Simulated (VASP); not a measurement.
A 63-atom supercell of BN (zinc blende) holds B vacancy in charge state +2. Its energy is computed twice, with the total moment held at 1 and at 3 μB, each time at a fixed geometry from a PBE relaxation. Method: HSE06 screened hybrid, VASP's PBE PAW potentials (set 64) (plane waves; VASP). Settings: PREC = Normal, LREAL = Auto, ISYM = 0, NELECT = 251.0, EDIFF = 1E-5, 400 eV cut-off, 1×1×1 Γ-centred mesh, Gaussian smearing of 0.050 eV, potentials B N.

The cell is charged, with a uniform compensating background. The supercell is sampled at Γ alone, which is coarse: total energies, pressure and levels can be off, energies of defects by several tenths of an eV.

Which spin state lies lower, and by how much?

The state with 1 μB lies lower, by 0.28 eV.

The cell is a supercell with a defect, built from BN (zinc blende). The cell's shape and the atoms' positions come from PBE and aren't relaxed further under HSE06: forces of up to 0.34 eV/Å (1 μB) and 0.60 eV/Å (3 μB) remain, so the gap between the relaxed HSE06 states can differ.
